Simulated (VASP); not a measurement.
**VASP 6.6.1 run: YSb**

INCAR

```
ISPIN = 2
EDIFF = 1E-7
LWAVE = .FALSE.
NBANDS = 15
PREC = Accurate
NSW = 0
MAGMOM = 2 2
NELM = 92
LASPH = .TRUE.
SIGMA = 0.02
ISIF = 2
ISMEAR = -1
GGA = PE
ENCUT = 520
LCHARG = .FALSE.
LREAL = Auto
IBRION = -1
```

KPOINTS

```
KPOINTS created by Atomic Simulation Environment
0
Gamma
6 6 6
0 0 0
```

POSCAR

```
Y  Sb
 1.0000000000000000
     0.0000000000000000    3.4980867034999998    3.4139874880000001
     3.4980867034999998    0.0000000000000000    3.4139874880000001
     3.4980867034999998    3.4980867034999998    0.0000000000000000
 Y   Sb
   1   1
Cartesian
  0.0000000000000000  0.0000000000000000  0.0000000000000000
  1.7490433517499997  1.7490433517499997  1.7069937439999998
```

The recommended PBE PAW datasets give the neutral cell 16 valence electrons.

Command

```
mpirun -np 1 vasp_std
```

Question: Predict the outcome of this run.

Answer: It converged. Results: pressure 0.2 GPa; magnetic moment of the cell 0.00 μB.

OSZICAR

```
N       E                     dE             d eps       ncg     rms          rms(c)
DAV:   1     0.566733971616E+02    0.56673E+02   -0.70506E+03  1800   0.919E+02
DAV:   2    -0.774505033582E+01   -0.64418E+02   -0.60116E+02  2363   0.185E+02
DAV:   3    -0.114820203738E+02   -0.37370E+01   -0.36885E+01  2838   0.339E+01
DAV:   4    -0.116243909606E+02   -0.14237E+00   -0.14226E+00  2380   0.657E+00
DAV:   5    -0.116270187166E+02   -0.26278E-02   -0.26276E-02  2767   0.838E-01    0.234E+01
DAV:   6    -0.117925721591E+02   -0.16555E+00   -0.18496E+00  2234   0.665E+00    0.164E+01
DAV:   7    -0.117509368371E+02    0.41635E-01   -0.95634E-01  2310   0.499E+00    0.912E+00
DAV:   8    -0.118379792739E+02   -0.87042E-01   -0.23001E-01  2220   0.268E+00    0.357E+00
DAV:   9    -0.118259401408E+02    0.12039E-01   -0.30865E-02  2403   0.118E+00    0.988E-01
DAV:  10    -0.118291639580E+02   -0.32238E-02   -0.11715E-02  2060   0.623E-01    0.213E-01
DAV:  11    -0.118293915915E+02   -0.22763E-03   -0.17156E-03  2339   0.278E-01    0.109E-01
DAV:  12    -0.118295461412E+02   -0.15455E-03   -0.27313E-04  2197   0.107E-01    0.540E-02
DAV:  13    -0.118295811665E+02   -0.35025E-04   -0.27733E-05  2612   0.335E-02    0.184E-02
DAV:  14    -0.118296052239E+02   -0.24057E-04   -0.24420E-05  2206   0.265E-02    0.159E-02
DAV:  15    -0.118296104422E+02   -0.52183E-05   -0.11185E-05  2311   0.189E-02    0.395E-03
DAV:  16    -0.118296107471E+02   -0.30488E-06   -0.63310E-07  2374   0.554E-03    0.191E-03
DAV:  17    -0.118296108906E+02   -0.14352E-06   -0.87822E-08  2225   0.163E-03    0.127E-03
DAV:  18    -0.118296110538E+02   -0.16321E-06   -0.72230E-08  2157   0.153E-03    0.424E-04
DAV:  19    -0.118296110711E+02   -0.17294E-07   -0.97457E-09  1096   0.739E-04
   1 F= -.11829611E+02 E0= -.11829611E+02  d E =-.191276E-13  mag=    -0.0000
```

Standard output (part)

```
POSCAR found type information on POSCAR Y Sb
 POSCAR found :  2 types and       2 ions
|     You have a (more or less) 'small supercell' and for smaller cells       |
|     it is recommended to use the reciprocal-space projection scheme!        |
|     The real-space optimization is not efficient for small cells and it     |
|     is also less accurate ...                                               |
|     Therefore, set LREAL=.FALSE. in the INCAR file.                         |
 LDA part: xc-table for (Slater+PW92), standard interpolation
 POSCAR, INCAR and KPOINTS ok, starting setup
 WAVECAR not read
 entering main loop
```

On sound settings PBE gives a gap of 1.39 eV on its mesh and a pressure of 0.2 GPa for the intended cell.

The VASP run behind this (2 atoms in its input) took 71 s on one MPI rank of Intel Xeon 6975P-C. The host was shared with other jobs, which can slow a run.
